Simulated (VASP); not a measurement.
# MoSeS in VASP: single point with PBEsol+D3(BJ)

Aim: the single point of MoSeS with PBEsol+D3(BJ).

All numbers are computed with VASP 6.6.1; they aren't measurements. Logs are shortened: lines on timing, memory, paths and dates and some standing lists are left out, and cuts for length are marked.

**1. Starting point**

The cell holds a slab with vacuum, 3 atoms: a = 3.146 Å, b = 3.146 Å, c = 24.520 Å, α = 90.00°, β = 90.00°, γ = 120.00°.

The cell was built by a generator and needn't be a form met in nature.

**2. Single point, PBEsol+D3(BJ)**

INCAR

```
PREC     = Accurate       # precision mode
ENCUT    = 520            # plane-wave cutoff, eV
EDIFF    = 1E-6           # SCF threshold, eV
ISMEAR   = 0              # smearing method
SIGMA    = 0.04           # smearing width, eV
LREAL    = False          # projectors in reciprocal space
LASPH    = True           # aspherical terms in the spheres
NELM     = 100            # most SCF steps
ALGO     = Fast           # electronic algorithm
ISIF     = 2              # what is computed and relaxed
LWAVE    = False          # write WAVECAR
LCHARG   = True           # write CHGCAR
LDIPOL   = True         
IDIPOL   = 3            
DIPOL    = 0.5 0.5 0.623
GGA      = PS             # functional
IVDW     = 12             # dispersion correction
LELF     = True           # ELF
LVHAR    = True         
LVACPOTAV= True         
NBANDS   = 20             # bands
```

KPOINTS

```
regular mesh
0
Gamma
  12 12 1
```

POSCAR

```
MoSeS
1.0
    3.1461890182      0.0000000000      0.0000000000
   -1.5730945091      2.7246796149      0.0000000000
    0.0000000000      0.0000000000     24.5200000000
Se Mo S
1 1 1
Direct
    0.0000000000      0.0000000000      0.5559515336
    0.3333333333      0.6666666667      0.6257137955
    0.0000000000      0.0000000000      0.6886020973
```

Potentials or basis: VASP PAW PBE potentials, release 64 (Se, Mo_sv, S).

The run is started by

```sh
> cat potpaw_PBE.64/Se/POTCAR potpaw_PBE.64/Mo_sv/POTCAR potpaw_PBE.64/S/POTCAR > POTCAR
> mpirun -np 1 vasp_std > vasp.out
```

OUTCAR:

```text
PREC = Accurate
   ENCUT = 520
   EDIFF = 1E-6
   ISMEAR = 0
   LREAL = False
   LASPH = True
   NELM = 100
   ISIF = 2
   GGA = PS
   IVDW = 12
 IVDW          = 12

 ion  position               nearest neighbor table
   1  0.000  0.000  0.556-   2 2.50   2 2.50   2 2.50
   2  0.333  0.667  0.626-   3 2.38   3 2.38   3 2.38   1 2.50   1 2.50   1 2.50
   3  0.000  0.000  0.689-   2 2.38   2 2.38   2 2.38

  LATTYP: Found a hexagonal cell.
 ALAT       =     3.1461890182
 C/A-ratio  =     7.7935559047

  Lattice vectors:

 A1 = (   3.1461890182,   0.0000000000,   0.0000000000)
 A2 = (  -1.5730945091,   2.7246796149,   0.0000000000)
 A3 = (   0.0000000000,   0.0000000000,  24.5200000000)

Analysis of symmetry for initial positions (statically):
=====================================================================
 Subroutine PRICEL returns:
 Original cell was already a primitive cell.

 Routine SETGRP: Setting up the symmetry group for a
 hexagonal supercell.

 Subroutine GETGRP returns: Found  6 space group operations
 (whereof  6 operations were pure point group operations)
 out of a pool of 24 trial point group operations.

The static configuration has the point symmetry C_3v.

Analysis of symmetry for dynamics (positions and initial velocities):
=====================================================================
 Subroutine PRICEL returns:
 Original cell was already a primitive cell.

 Routine SETGRP: Setting up the symmetry group for a
 hexagonal supercell.

 Subroutine GETGRP returns: Found  6 space group operations
 (whereof  6 operations were pure point group operations)
 out of a pool of 24 trial point group operations.

The dynamic configuration has the point symmetry C_3v.

 Subroutine INISYM returns: Found  6 space group operations
 (whereof  6 operations are pure point group operations),
 and found     1 'primitive' translations

----------------------------------------------------------------------------------------

                                     Primitive cell

  volume of cell :     210.1942

  direct lattice vectors                    reciprocal lattice vectors
     3.146189018  0.000000000  0.000000000     0.317844857  0.183507814  0.000000000
    -1.573094509  2.724679615  0.000000000     0.000000000  0.367015628  0.000000000
     0.000000000  0.000000000 24.520000000     0.000000000  0.000000000  0.040783034

  length of vectors
     3.146189018  3.146189018 24.520000000     0.367015628  0.367015628  0.040783034

  position of ions in fractional coordinates (direct lattice)
     0.000000000  0.000000000  0.555951534
     0.333333333  0.666666667  0.625713795
     0.000000000  0.000000000  0.688602097

  ion indices of the primitive-cell ions
   primitive index   ion index
                 1           1
                 2           2
                 3           3

----------------------------------------------------------------------------------------

 KPOINTS: regular mesh

Automatic generation of k-mesh.
 Grid dimensions read from file:
 generate k-points for:   12   12    1

 Generating k-lattice:

  Cartesian coordinates                     Fractional coordinates (reciprocal lattice)
     0.026487071  0.015292318  0.000000000     0.083333333 -0.000000000  0.000000000
     0.000000000  0.030584636  0.000000000     0.000000000  0.083333333  0.000000000
     0.000000000  0.000000000  0.040783034     0.000000000  0.000000000  1.000000000

  Length of vectors
     0.030584636  0.030584636  0.040783034

  Shift w.r.t. Gamma in fractional coordinates (k-lattice)
     0.000000000  0.000000000  0.000000000

 Subroutine IBZKPT returns following result:
 ===========================================

 Found     19 irreducible k-points:

 Following reciprocal coordinates:
            Coordinates               Weight
  0.000000  0.000000  0.000000      1.000000
  0.083333  0.000000  0.000000      6.000000
  0.166667  0.000000  0.000000      6.000000
  0.250000  0.000000  0.000000      6.000000
  0.333333  0.000000  0.000000      6.000000
  0.416667  0.000000  0.000000      6.000000
[... 11 lines left out ...]
  0.333333  0.250000  0.000000     12.000000
  0.333333  0.333333  0.000000      2.000000
   k-points           NKPTS =     19   k-points in BZ     NKDIM =     19   number of bands    NBANDS=     20
   number of dos      NEDOS =    301   number of ions     NIONS =      3
   total plane-waves  NPLWV = 110592
   dimension x,y,z NGX =    24 NGY =   24 NGZ =  192
   dimension x,y,z NGXF=    48 NGYF=   48 NGZF=  384
   ions per type =               1   1   1
   NGX,Y,Z   is equivalent  to a cutoff of  12.68, 12.68, 13.02 a.u.
   NGXF,Y,Z  is equivalent  to a cutoff of  25.36, 25.36, 26.04 a.u.
 SYSTEM =  unknown system
   PREC   = accura    normal or accurate (medium, high low for compatibility)
   ISTART =      0    job   : 0-new  1-cont  2-samecut
   ICHARG =      2    charge: 1-file 2-atom 10-const
   ISPIN  =      1    spin polarized calculation?
   LNONCOLLINEAR =      F non collinear calculations
   LSORBIT =      F    spin-orbit coupling
   LASPH  =      T    aspherical Exc in radial PAW
   ENCUT  =  520.0 eV  38.22 Ry    6.18 a.u.   5.85  5.85 45.59*2*pi/ulx,y,z
   NELM   =    100;   NELMIN=  2; NELMDL= -5     # of ELM steps
   EDIFF  = 0.1E-05   stopping-criterion for ELM
   LREAL  =      F    real-space projection
   EDIFFG = 0.1E-04   stopping-criterion for IOM
   NSW    =      0    number of steps for IOM
   IBRION =     -1    ionic relax: 0-MD 1-quasi-New 2-CG
   NFREE  =      0    steps in history (QN), initial steepest desc. (CG)
   ISIF   =      2    stress and relaxation
   ISYM   =      2    0-nonsym 1-usesym 2-fastsym
   POTIM  = 0.5000    time-step for ionic-motion
   TEBEG  =    0.0;   TEEND  =   0.0 temperature during run
   PSTRESS=    0.0 pullay stress
   NELECT =      26.0000    total number of electrons
   NUPDOWN=      -1.0000    fix difference up-down
   EMIN   =  10.00;   EMAX   =-10.00  energy-range for DOS
   EFERMI =   0.00;   METHOD = LEGACY
   ISMEAR =     0;   SIGMA  =   0.04  broadening in eV -4-tet -1-fermi 0-gaus
   EFERMI_NEDOS =   21; number of points for ismear=-14 and -15
   IALGO  =     68    algorithm
   IMIX   =      4    mixing-type and parameters
     AMIX     =   0.40;   BMIX     =  1.00
     AMIX_MAG =   1.60;   BMIX_MAG =  1.00
  volume/ion in A,a.u.               =      70.06       472.82
  Fermi-wavevector in a.u.,A,eV,Ry     =   0.815691  1.541433  9.052662  0.665352
  Thomas-Fermi vector in A             =   1.925825
   LORBIT       =      0    0 simple, 1 ext, 2 COOP (PROOUT), +10 PAW based schemes
   GGA     = PS    functional components
   LHFCALC =     F    Hartree Fock is set to
   AEXX    =    0.0000 exact exchange contribution
   IVDW    =    12    specifies the selected vdW correction
   LEPSILON=     F    determine dielectric tensor
   LRPA    =     F    only Hartree local field effects (RPA)
 non-spin polarized calculation
 RMM-DIIS sequential band-by-band and
 Gauss-broadening in eV      SIGMA  =   0.04
  energy-cutoff  :      520.00
  volume of cell :      210.19
 maximum number of plane-waves:      5688
 NGX is ok and might be reduce to    24
   NGX = 11   NGY = 11   NGZ = 91

 dipolmoment           0.000000      0.000000     -0.000019 electrons x Angstroem

 number of electron      26.0000000 magnetization

 dipolmoment           0.000000      0.000000      0.033709 electrons x Angstroem

 Free energy of the ion-electron system (eV)
  ---------------------------------------------------
  ext. energy  EPLUGINS =         0.00000000
  ---------------------------------------------------
  free energy    TOTEN  =       -22.45093981 eV

  energy without entropy =      -22.45093981  energy(sigma->0) =      -22.45093981

 E-fermi :  -2.1868     XC(G=0):  -3.3004

 val. band max:       -2.3729068249   @ k =   0.3333   0.3333   0.0000
 cond. band min:      -0.6911613616   @ k =   0.1667   0.1667   0.0000
 fundamental gap:      1.6817454633
 Fermi energy:        -2.1867635049

 k-point     1 :       0.0000    0.0000    0.0000
  band No.  band energies     occupation
      1     -62.9910      2.00000
      2     -37.2488      2.00000
      3     -36.9347      2.00000
      4     -36.9347      2.00000
      5     -16.9504      2.00000
      6     -15.5642      2.00000
[... 12 lines left out ...]
     19       3.2432      0.00000
     20       4.1614      0.00000

 k-point     2 :       0.0833    0.0000    0.0000
  band No.  band energies     occupation
      1     -62.9880      2.00000
      2     -37.2429      2.00000
      3     -36.9639      2.00000
      4     -36.9413      2.00000
      5     -16.8384      2.00000
      6     -15.5068      2.00000
[... 12 lines left out ...]
     19       3.3949      0.00000
     20       4.6318      0.00000

 k-point     3 :       0.1667    0.0000    0.0000
  band No.  band energies     occupation
      1     -62.9799      2.00000
      2     -37.2266      2.00000
      3     -37.0431      2.00000
      4     -36.9593      2.00000
      5     -16.5168      2.00000
      6     -15.3428      2.00000
[... 12 lines left out ...]
     19       3.7956      0.00000
     20       3.8612      0.00000

 k-point     4 :       0.2500    0.0000    0.0000
  band No.  band energies     occupation
      1     -62.9688      2.00000
      2     -37.2042      2.00000
      3     -37.1498      2.00000
      4     -36.9837      2.00000
      5     -16.0320      2.00000
      6     -15.0988      2.00000
[... 314 lines left out ...]
 k-point    18 :       0.3333    0.2500    0.0000
  band No.  band energies     occupation
      1     -62.9423      2.00000
      2     -37.2852      2.00000
      3     -37.1558      2.00000
      4     -37.1511      2.00000
      5     -14.5877      2.00000
      6     -14.3203      2.00000
[... 12 lines left out ...]
     19       5.6663      0.00000
     20       6.7276      0.00000

 k-point    19 :       0.3333    0.3333    0.0000
  band No.  band energies     occupation
      1     -62.9408      2.00000
      2     -37.2528      2.00000
      3     -37.2060      2.00000
      4     -37.1481      2.00000
      5     -14.4997      2.00000
      6     -14.2536      2.00000
[... 12 lines left out ...]
     19       4.8079      0.00000
     20       7.0936      0.00000

------------------------ aborting loop because EDIFF is reached ----------------------------------------

 Edisp (eV)   -0.82607

 E8    (eV) :    -0.5532

  FORCE on cell =-STRESS in cart. coord.  units (eV):
  Direction    XX          YY          ZZ          XY          YZ          ZX
  --------------------------------------------------------------------------------------
  -------------------------------------------------------------------------------------
  Total       0.94787     0.94787     0.21163     0.00000    -0.00000     0.00000
  in kB       7.22505     7.22505     1.61314     0.00000    -0.00000     0.00000
  external pressure =        5.35 kB  Pullay stress =        0.00 kB

 VOLUME and BASIS-vectors are now :
 -----------------------------------------------------------------------------
  energy-cutoff  :      520.00
  volume of cell :      210.19
      direct lattice vectors                 reciprocal lattice vectors
     3.146189018  0.000000000  0.000000000     0.317844857  0.183507814  0.000000000
    -1.573094509  2.724679615  0.000000000     0.000000000  0.367015628  0.000000000
     0.000000000  0.000000000 24.520000000     0.000000000  0.000000000  0.040783034

 POSITION                                       TOTAL-FORCE (eV/Angst)
 -----------------------------------------------------------------------------------
      0.00000      0.00000     13.63193         0.000000      0.000000     -0.130587
     -0.00000      1.81645     15.34250        -0.000000      0.000000      0.125743
      0.00000      0.00000     16.88452        -0.000000      0.000000      0.004845
 -----------------------------------------------------------------------------------
    total drift:                                0.000000     -0.000000      0.000014

  FREE ENERGIE OF THE ION-ELECTRON SYSTEM (eV)
  ---------------------------------------------------
  free  energy   TOTEN  =       -23.2770102913 eV

  energy  without entropy=      -23.2770102913  energy(sigma->0) =      -23.27701029

 vacuum level on the upper side and lower side of the slab         3.583         2.872
```

Wall time 56 s (1 thread of Intel Xeon 6975P-C (Granite Rapids), shared host); peak memory 0.37 GiB.

Results:

| Item | Value |
| --- | --- |
| Free energy | -23.2770 eV |
| Largest force | 0.131 eV/Å |
| Band gap on the k mesh | 1.68 eV, indirect (least direct gap 1.91 eV) |
| Dispersion energy per atom | -0.275 eV |
| Ionisation potential of the upper face | 5.96 eV |

Forces on the atoms (eV/Å):
```
Se   0.000  0.000 -0.131
Mo   0.000  0.000  0.126
S    0.000  0.000  0.005
```

Levels at points of the mesh, in eV from the valence-band top:
| k point | band 10 | band 11 | band 12 | band 13 | band 14 | band 15 | band 16 | band 17 |
| --- | --- | --- | --- | --- | --- | --- | --- | --- |
| (0.00, 0.00, 0.00) | -2.21 | -1.04 | -1.04 | -0.29 | 3.08 | 3.08 | 3.49 | 3.49 |
| (0.50, 0.00, 0.00) | -2.99 | -2.09 | -0.71 | -0.52 | 2.44 | 2.76 | 3.85 | 4.46 |

Caveat: the PAW data sets were made with another functional, which shifts forces and pressure a little.
